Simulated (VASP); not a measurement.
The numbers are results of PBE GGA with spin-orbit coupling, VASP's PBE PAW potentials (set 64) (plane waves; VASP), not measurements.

VASP ran on this input.

File KPOINTS:
```
Automatic mesh
0
Gamma
7 7 7
0 0 0
```

File POSCAR:
```
Al2Cu
1
   -3.0276818636     3.0276818636     2.4401252876
    3.0276818636    -3.0276818636     2.4401252876
    3.0276818636     3.0276818636    -2.4401252876
Al Cu
4 2
Direct
  0.6582058379   0.1582058379   0.8164116758
  0.1582058379   0.3417941621   0.5000000000
  0.8417941621   0.6582058379   0.5000000000
  0.3417941621   0.8417941621   0.1835883242
  0.7500000000   0.7500000000   0.0000000000
  0.2500000000   0.2500000000   0.0000000000
```

INCAR:
```
SYSTEM=Al2Cu
PREC=Accurate; ENCUT=400; LREAL=.False.
LASPH=.True.
EDIFF=1E-6; NELM=100; ALGO=Normal
LMAXMIX=4
ISMEAR=0; SIGMA=0.05
GGA=PE; GGA_COMPAT=.False.
MAGMOM=0 0 0 0 0 0 0 0 0 0 0 0 0 0 0 0 0 0
LSORBIT=.True.
LWAVE=.False.; LCHARG=.False.
```

**KPOINTS_OPT**
```
k-points along high-symmetry lines
6
Line-mode
Reciprocal
  0.000000   0.000000   0.000000 ! GAMMA
  0.000000   0.000000   0.500000 ! X

  0.000000   0.000000   0.500000 ! X
 -0.500000   0.500000   0.500000 ! M

 -0.500000   0.500000   0.500000 ! M
  0.000000   0.000000   0.000000 ! GAMMA

  0.000000   0.000000   0.000000 ! GAMMA
  0.411860   0.411860  -0.411860 ! Z

 -0.411860   0.588140   0.411860 ! Z_0
 -0.500000   0.500000   0.500000 ! M

  0.000000   0.000000   0.500000 ! X
  0.250000   0.250000   0.250000 ! P

  0.250000   0.250000   0.250000 ! P
  0.000000   0.500000   0.000000 ! N

  0.000000   0.500000   0.000000 ! N
  0.000000   0.000000   0.000000 ! GAMMA
```

POTCAR, in this order: Al Cu (PBE.64 set). Program: vasp_ncl.

The run wrote:

**OSZICAR**
```
       N       E                     dE             d eps       ncg     rms          rms(c)
DAV:   1     0.209138702108E+03    0.20914E+03   -0.11277E+04  3360   0.148E+03
DAV:   2    -0.960882167137E+01   -0.21875E+03   -0.21285E+03  3360   0.347E+02
DAV:   3    -0.272717198939E+02   -0.17663E+02   -0.16605E+02  4632   0.129E+02
DAV:   4    -0.280633001397E+02   -0.79158E+00   -0.78039E+00  5386   0.294E+01
DAV:   5    -0.280759491683E+02   -0.12649E-01   -0.12618E-01  5328   0.419E+00    0.215E+01
DAV:   6    -0.334061361121E+02   -0.53302E+01   -0.16408E+02  4488   0.340E+02    0.183E+01
DAV:   7    -0.239408168886E+02    0.94653E+01   -0.37798E+01  4410   0.130E+02    0.492E+00
DAV:   8    -0.234380000391E+02    0.50282E+00   -0.38914E+00  5366   0.398E+01    0.108E+00
DAV:   9    -0.234104208329E+02    0.27579E-01   -0.37112E-01  5396   0.100E+01    0.727E-01
DAV:  10    -0.234101115907E+02    0.30924E-03   -0.16940E-02  4738   0.161E+00    0.589E-01
DAV:  11    -0.234075542238E+02    0.25574E-02   -0.21215E-03  5432   0.113E+00    0.435E-01
DAV:  12    -0.234045689192E+02    0.29853E-02   -0.11340E-02  5340   0.278E+00    0.554E-02
DAV:  13    -0.234046255825E+02   -0.56663E-04   -0.12156E-03  5330   0.428E-01    0.281E-02
DAV:  14    -0.234046195149E+02    0.60676E-05   -0.28099E-05  5256   0.102E-01    0.142E-02
DAV:  15    -0.234046160668E+02    0.34481E-05   -0.16614E-05  5254   0.102E-01    0.501E-03
DAV:  16    -0.234046159995E+02    0.67222E-07   -0.85876E-07  2276   0.121E-02
   1 F= -.23404616E+02 E0= -.23403968E+02  d E =-.129640E-02  mag=    -0.0000     0.0000     0.0000
       N       E                     dE             ncg
       N       E                     dE             ncg
```

OUTCAR:
```
------------------------ aborting loop because EDIFF is reached ----------------------------------------
  FORCE on cell =-STRESS in cart. coord.  units (eV):
  Direction    XX          YY          ZZ          XY          YZ          ZX
  --------------------------------------------------------------------------------------
  Total       -0.0455960     -0.0455960     -0.0324370      0.0000000     -0.0000000      0.0000000
  in kB       -0.8164793     -0.8164793     -0.5808435      0.0000000     -0.0000000      0.0000000
  external PRESSURE =      -0.7379341 kB  Pullay stress =       0.0000000 kB
  volume of cell :       89.47
      direct lattice vectors                 reciprocal lattice vectors
    -3.027681864  3.027681864  2.440125288     0.000000000  0.165142846  0.204907511
     3.027681864 -3.027681864  2.440125288     0.165142846  0.000000000  0.204907511
     3.027681864  3.027681864 -2.440125288     0.165142846  0.165142846  0.000000000
 POSITION                                       TOTAL-FORCE (eV/Angst)
 -----------------------------------------------------------------------------------
      0.95799      3.98568      0.00000         0.000645      0.000645      0.000000
      2.06969      0.95799      0.00000        -0.000645      0.000645      0.000000
      0.95799      2.06969      2.44013         0.000645     -0.000645      0.000000
      2.06969     -0.95799      2.44013        -0.000645     -0.000645     -0.000000
      0.00000      0.00000      3.66019         0.000000      0.000000      0.000000
      0.00000      0.00000      1.22006        -0.000000     -0.000000      0.000000
 -----------------------------------------------------------------------------------
    total drift:                               -0.000000      0.000000     -0.000000
  FREE ENERGIE OF THE ION-ELECTRON SYSTEM (eV)
  ---------------------------------------------------
  free  energy   TOTEN  =       -23.4046159995 eV

  energy  without entropy=      -23.4033196009  energy(sigma->0) =      -23.40396780

 Ion:    1  E_soc:     -0.0001132

 Ion:    2  E_soc:     -0.0001132

 Ion:    3  E_soc:     -0.0001132

 Ion:    4  E_soc:     -0.0001132

 Ion:    5  E_soc:     -0.0128011

 Ion:    6  E_soc:     -0.0128011
```
(Selected blocks of OUTCAR.)

The compound is Al2Cu in the sg140 structure. It was relaxed first.
